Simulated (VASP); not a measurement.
Level of theory: PBEsol GGA, VASP's PBE PAW potentials (set 64) (plane waves; VASP).

A VASP calculation is set up with these files.

**KPOINTS**
```
Automatic mesh
0
Gamma
8 8 8
0 0 0
```

### INCAR
```
SYSTEM = GaSe
PREC = Accurate
ENCUT = 400
EDIFF = 1E-7
NELM = 100
ALGO = Normal
LREAL = .FALSE.
LASPH = .TRUE.
ISMEAR = -5
GGA = PS
LMAXMIX = 4
LWAVE = .FALSE.
LCHARG = .TRUE.
LORBIT = 11
NEDOS = 601
ISIF = 2
LEFG = .TRUE.
```

**POSCAR**
```
GaSe
8.4724190
  0.2209948283   0.1275914329   0.9668928567
 -0.2209948283   0.1275914329   0.9668928567
  0.0000000000  -0.2551828658   0.9668928567
Ga Se
2 2
Cartesian
  0.0000000000  -0.0000000000   2.7568953853
 -0.0000000000  -0.0000000000   0.1428156932
  0.0000000000   0.0000000000   0.6845699927
  0.0000000000  -0.0000000000   1.2482871359
```

POTCAR, in this order: Ga_d Se (PBE.64 set). Program: vasp_std.

What VASP printed:

File OSZICAR:
```
       N       E                     dE             d eps       ncg     rms          rms(c)
DAV:   1     0.247029715332E+03    0.24703E+03   -0.16038E+04  3011   0.192E+03
DAV:   2     0.115895561295E+02   -0.23544E+03   -0.23211E+03  3348   0.426E+02
DAV:   3    -0.160996848827E+02   -0.27689E+02   -0.27487E+02  3690   0.125E+02
DAV:   4    -0.169090867839E+02   -0.80940E+00   -0.80856E+00  3652   0.240E+01
DAV:   5    -0.169261335940E+02   -0.17047E-01   -0.17034E-01  3747   0.294E+00    0.527E+00
DAV:   6    -0.166775402597E+02    0.24859E+00   -0.45193E-01  4302   0.144E+01    0.320E+00
DAV:   7    -0.166202229819E+02    0.57317E-01   -0.25590E-01  3706   0.402E+00    0.638E-01
DAV:   8    -0.166208782951E+02   -0.65531E-03   -0.33709E-02  3771   0.228E+00    0.296E-01
DAV:   9    -0.166211295668E+02   -0.25127E-03   -0.31064E-03  3559   0.614E-01    0.732E-02
DAV:  10    -0.166211159003E+02    0.13667E-04   -0.71693E-04  3696   0.220E-01    0.300E-02
DAV:  11    -0.166211685992E+02   -0.52699E-04   -0.11992E-04  3694   0.149E-01    0.177E-02
DAV:  12    -0.166211781131E+02   -0.95139E-05   -0.17009E-05  3620   0.129E-01    0.118E-02
DAV:  13    -0.166211799318E+02   -0.18187E-05   -0.44139E-06  3696   0.516E-02    0.420E-03
DAV:  14    -0.166211802997E+02   -0.36783E-06   -0.18398E-06  3796   0.225E-02    0.704E-04
DAV:  15    -0.166211803751E+02   -0.75469E-07   -0.37083E-07  3315   0.196E-02
   1 F= -.16621180E+02 E0= -.16621180E+02  d E =0.000000E+00
```

File OUTCAR:
```
------------------------ aborting loop because EDIFF is reached ----------------------------------------
  FORCE on cell =-STRESS in cart. coord.  units (eV):
  Direction    XX          YY          ZZ          XY          YZ          ZX
  --------------------------------------------------------------------------------------
  Total       -0.0289619     -0.0289619     -0.0509782     -0.0000000      0.0000000      0.0000000
  in kB       -0.4664257     -0.4664258     -0.8209925     -0.0000000      0.0000000      0.0000000
  external PRESSURE =      -0.5846147 kB  Pullay stress =       0.0000000 kB
  volume of cell :       99.48
      direct lattice vectors                 reciprocal lattice vectors
     1.872360782  1.081008080  8.191921410     0.267042551  0.154177078  0.040690495
    -1.872360782  1.081008080  8.191921410    -0.267042551  0.154177078  0.040690495
     0.000000000 -2.162016160  8.191921410     0.000000000 -0.308354155  0.040690495
  FREE ENERGIE OF THE ION-ELECTRON SYSTEM (eV)
  ---------------------------------------------------
  free  energy   TOTEN  =       -16.6211803751 eV

  energy  without entropy=      -16.6211803751  energy(sigma->0) =      -16.62118038

 total charge

# of ion       s       p       d       tot
------------------------------------------
    1        0.897   0.755   9.995  11.648
    2        0.897   0.755   9.995  11.647
    3        1.470   2.348   0.032   3.850
    4        1.471   2.348   0.031   3.850
--------------------------------------------------
tot          4.735   6.205  20.053  30.994

 Electric field gradients after diagonalization (V/A^2)
 (convention: |V_zz| > |V_xx| > |V_yy|)
----------------------------------------------------------------------
 ion       V_xx      V_yy      V_zz     asymmetry (V_yy - V_xx)/ V_zz
----------------------------------------------------------------------
   1      37.359    37.359   -74.718       0.000
   2      37.355    37.355   -74.710       0.000
   3      45.375    45.375   -90.750       0.000
   4      44.640    44.640   -89.280       0.000
```
(Selected blocks of OUTCAR.)

Without a dispersion term in the relaxation, distances and binding between the weakly bound layers, chains or molecules are unreliable, and so is what depends on them.

The structure comes from a computed database's GaSe entry (R3m); how it stands against other phases isn't given here. It was relaxed first, which changed the volume by -7 %.
